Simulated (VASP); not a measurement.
Input:

```xyz
2
Lattice="2.6712 0.0000 0.0000 0.0000 2.6712 0.0000 0.0000 0.0000 3.7159" Properties=species:S:1:pos:R:3 pbc="T T T"
Co     0.0000     0.0000     0.0000
Pt     1.3356     1.3356     1.8580
```

All values below come from LDA (Ceperley-Alder, Perdew-Zunger), VASP's LDA PAW potentials (set 64) (plane waves; VASP). Numerical set-up: 300 eV cut-off, 8×8×6 Γ-centred mesh, first-order Methfessel-Paxton smearing of 0.10 eV, potentials Co Pt.

At this cut-off the stress carries a Pulay error, which pulls relaxed volumes low. Energy and stress use the plane-wave basis of the starting cell. The run has a spin-polarised start.

**Question.** The ions, cell shape and volume are relaxed. What does this cell relax into?

**Answer.** 
```xyz
2
Lattice="2.6403 0.0000 0.0000 0.0000 2.6403 0.0000 0.0000 0.0000 3.6059" Properties=species:S:1:pos:R:3 pbc="T T T"
Co     0.0000     0.0000     0.0000
Pt     1.3202     1.3202     1.8030
```
Space group P4/mmm (123), at a tolerance of 0.03 Å. The cell ends with 2.15 μB, on the sites 1.73 0.40 μB.

**Question.** How do energy and volume change from the first to the last step?

**Answer.** The energy (σ→0) changes by -30.0 meV/atom and the volume by -5.2 %, in 10 ionic steps.

The structure comes from a computed database's CoPt entry; how it stands against other phases isn't given here. This run relaxes it. Symmetry was kept, so distortions that lower it aren't found. The run is one of a series of settings (EDIFFG = -0.01, GGA removed, IBRION = 2, ISIF = 3, NSW = 50, POTCAR Co Pt (LDA.64 set) against the base run), some of them coarse on purpose.
